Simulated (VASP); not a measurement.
Input:

```
Al2Pt
1.0
    0.05943     2.97140     2.97140
    3.03082     0.00000     3.03082
    2.97140     2.97140     0.05943
Al Pt
2 1
Direct
  0.24343   0.25657   0.24343
  0.75657   0.74343   0.75657
  0.00000   0.00000   0.00000
```

Calculation: PBE GGA, VASP's PBE PAW potentials (set 64) (plane waves; VASP). Numerical set-up: 480 eV cut-off, 8×8×8 Γ-centred mesh, first-order Methfessel-Paxton smearing of 0.10 eV, potentials Al Pt.

Unless said otherwise, spin-orbit coupling is left out, though it shifts the bands of the heavy elements here.

### Question
Predict the energy per atom (σ→0), band gap (on the k-mesh) with the smallest direct gap where there is one.

### Answer

```
Property                                                     Value
------------------------  ----------------------------------------
band gap (on the k-mesh)  none (metal, semimetal or under 0.01 eV)
energy per atom (σ→0)                               -5.410 eV/atom
```

The compound is PtAl2 in the fluorite structure. This cell was strained or had an atom moved on purpose. Symmetry was kept, so distortions that lower it aren't found.
